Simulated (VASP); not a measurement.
Computed with PBEsol GGA, VASP's PBE PAW potentials (set 64) (plane waves; VASP).

Input for VASP

### KPOINTS
```
Automatic mesh
0
Gamma
12 12 12
0 0 0
```

INCAR:
```
SYSTEM = Cr
PREC = Accurate; ENCUT = 480; LREAL = .FALSE.
LASPH = .TRUE.
EDIFF = 1E-7; NELM = 100; ALGO = Normal
LMAXMIX = 4
ISMEAR = 1; SIGMA = 0.1
GGA = PS
ISIF = 2
LWAVE = .FALSE.; LCHARG = .FALSE.
```

### POSCAR
```
Cr
1
    2.8071659776    -0.0000000000    -0.0000000000
    0.0000000000     2.8071659776     0.0000000000
   -0.0000000000     0.0000000000     2.8071659776
Cr
2
Direct
  0.0000000000   0.0000000000   0.0000000000
  0.5000000000   0.5000000000   0.5000000000
```

POTCAR, in this order: Cr_pv (PBE.64 set). Program: vasp_std.

The resulting files:

File OUTCAR:
```
 ion  position               nearest neighbor table
   1  0.000  0.000  0.000-   2 2.43   2 2.43   2 2.43   2 2.43   2 2.43   2 2.43   2 2.43   2 2.43
  LATTYP: Found a simple cubic cell.
 ALAT       =     2.8071659776
 Subroutine PRICEL returns following result:
  LATTYP: Found a body centered cubic cell.
 ALAT       =     2.8071659776
 Subroutine GETGRP returns: Found 48 space group operations
The static configuration has the point symmetry O_h .
The dynamic configuration has the point symmetry O_h .
 Subroutine INISYM returns: Found 48 space group operations
 Subroutine IBZKPT returns following result:
 Found     84 irreducible k-points:

 Following reciprocal coordinates:
            Coordinates               Weight
  0.000000  0.000000  0.000000      1.000000
  0.083333  0.000000  0.000000      6.000000
  0.166667  0.000000  0.000000      6.000000
  0.250000  0.000000  0.000000      6.000000
  0.333333  0.000000  0.000000      6.000000
  0.416667  0.000000  0.000000      6.000000
  0.500000  0.000000  0.000000      3.000000
  0.083333  0.083333  0.000000     12.000000
  0.166667  0.083333  0.000000     24.000000
  0.250000  0.083333  0.000000     24.000000
  0.333333  0.083333  0.000000     24.000000
  0.416667  0.083333  0.000000     24.000000
  0.500000  0.083333  0.000000     12.000000
  0.166667  0.166667  0.000000     12.000000
  0.250000  0.166667  0.000000     24.000000
  0.333333  0.166667  0.000000     24.000000
  0.416667  0.166667  0.000000     24.000000
  0.500000  0.166667  0.000000     12.000000
  0.250000  0.250000  0.000000     12.000000
  0.333333  0.250000  0.000000     24.000000
  0.416667  0.250000  0.000000     24.000000
  0.500000  0.250000  0.000000     12.000000
  0.333333  0.333333  0.000000     12.000000
  0.416667  0.333333  0.000000     24.000000
  0.500000  0.333333  0.000000     12.000000
  0.416667  0.416667  0.000000     12.000000
  0.500000  0.416667  0.000000     12.000000
  0.500000  0.500000  0.000000      3.000000
  0.083333  0.083333  0.083333      8.000000
  0.166667  0.083333  0.083333     24.000000
  0.250000  0.083333  0.083333     24.000000
  0.333333  0.083333  0.083333     24.000000
  0.416667  0.083333  0.083333     24.000000
  0.500000  0.083333  0.083333     12.000000
  0.166667  0.166667  0.083333     24.000000
  0.250000  0.166667  0.083333     48.000000
  0.333333  0.166667  0.083333     48.000000
  0.416667  0.166667  0.083333     48.000000
  0.500000  0.166667  0.083333     24.000000
  0.250000  0.250000  0.083333     24.000000
   k-points           NKPTS =     84   k-points in BZ     NKDIM =     84   number of bands    NBANDS=     16
   number of dos      NEDOS =    301   number of ions     NIONS =      2
   total plane-waves  NPLWV =   8000
   dimension x,y,z NGX =    20 NGY =   20 NGZ =   20
   dimension x,y,z NGXF=    40 NGYF=   40 NGZF=   40
   ions per type =               2
   PREC   = accura    normal or accurate (medium, high low for compatibility)
   ISTART =      0    job   : 0-new  1-cont  2-samecut
   ICHARG =      2    charge: 1-file 2-atom 10-const
   ISPIN  =      1    spin polarized calculation?
   LNONCOLLINEAR =      F non collinear calculations
   LSORBIT =      F    spin-orbit coupling
   INIWAV =      1    electr: 0-lowe 1-rand  2-diag
   ENCUT  =  480.0 eV  35.28 Ry    5.94 a.u.   5.01  5.01  5.01*2*pi/ulx,y,z
   NELM   =    100;   NELMIN=  2; NELMDL= -5     # of ELM steps
   EDIFF  = 0.1E-06   stopping-criterion for ELM
   LREAL  =      F    real-space projection
   NLSPLINE    = F    spline interpolate recip. space projectors
   LMAXMIX     =    4 max onsite mixed and CHGCAR
...
```

OSZICAR:
```
       N       E                     dE             d eps       ncg     rms          rms(c)
DAV:   1     0.219314700426E+03    0.21931E+03   -0.13705E+04  2688   0.175E+03
DAV:   2    -0.163571698388E+02   -0.23567E+03   -0.23353E+03  2856   0.490E+02
DAV:   3    -0.240323457584E+02   -0.76752E+01   -0.75955E+01  3496   0.101E+02
DAV:   4    -0.241336992076E+02   -0.10135E+00   -0.10134E+00  3224   0.116E+01
DAV:   5    -0.241360877860E+02   -0.23886E-02   -0.23886E-02  3512   0.146E+00    0.206E+01
DAV:   6    -0.205519718836E+02    0.35841E+01   -0.19772E+01  2808   0.544E+01    0.264E+00
DAV:   7    -0.205128178778E+02    0.39154E-01   -0.18845E-01  2904   0.492E+00    0.160E+00
DAV:   8    -0.204863227836E+02    0.26495E-01   -0.23339E-02  3448   0.222E+00    0.181E-01
DAV:   9    -0.204861545973E+02    0.16819E-03   -0.22610E-03  3096   0.498E-01    0.938E-02
DAV:  10    -0.204861667874E+02   -0.12190E-04   -0.12379E-04  3624   0.123E-01    0.444E-02
DAV:  11    -0.204861489622E+02    0.17825E-04   -0.12556E-04  2856   0.138E-01    0.334E-03
DAV:  12    -0.204861490533E+02   -0.91042E-07   -0.11306E-06  3200   0.122E-02    0.189E-03
DAV:  13    -0.204861500810E+02   -0.10278E-05   -0.30602E-08  1464   0.142E-03    0.117E-03
DAV:  14    -0.204861501491E+02   -0.68110E-07   -0.82859E-09  1352   0.927E-04
   1 F= -.20486150E+02 E0= -.20486210E+02  d E =0.180938E-03
```

OUTCAR:
```
------------------------ aborting loop because EDIFF is reached ----------------------------------------
  FORCE on cell =-STRESS in cart. coord.  units (eV):
  Direction    XX          YY          ZZ          XY          YZ          ZX
  --------------------------------------------------------------------------------------
  Total        0.1633075      0.1633075      0.1633075     -0.0000000     -0.0000000      0.0000000
  in kB       11.8280327     11.8280327     11.8280327     -0.0000000     -0.0000000      0.0000000
  external PRESSURE =      11.8280327 kB  Pullay stress =       0.0000000 kB
  volume of cell :       22.12
      direct lattice vectors                 reciprocal lattice vectors
     2.807165978  0.000000000  0.000000000     0.356231163  0.000000000  0.000000000
     0.000000000  2.807165978  0.000000000     0.000000000  0.356231163  0.000000000
     0.000000000  0.000000000  2.807165978     0.000000000  0.000000000  0.356231163
 POSITION                                       TOTAL-FORCE (eV/Angst)
 -----------------------------------------------------------------------------------
      0.00000      0.00000      0.00000        -0.000000     -0.000000     -0.000000
      1.40358      1.40358      1.40358         0.000000      0.000000      0.000000
 -----------------------------------------------------------------------------------
    total drift:                               -0.000000      0.000000      0.000000
  FREE ENERGIE OF THE ION-ELECTRON SYSTEM (eV)
  ---------------------------------------------------
  free  energy   TOTEN  =       -20.4861501491 eV

  energy  without entropy=      -20.4863310875  energy(sigma->0) =      -20.48621046
```
(Selected blocks of OUTCAR.)

The crystal is bcc Cr in its two-atom cubic cell. It was relaxed first, which changed the volume by -7 % from a starting cell of a = 2.88 Å; at the cell used here a pressure of 11.8 kB is left, so it isn't quite at this level's equilibrium volume. The run is not spin-polarised, so it describes non-magnetic Cr, not the antiferromagnetic order of the real metal.
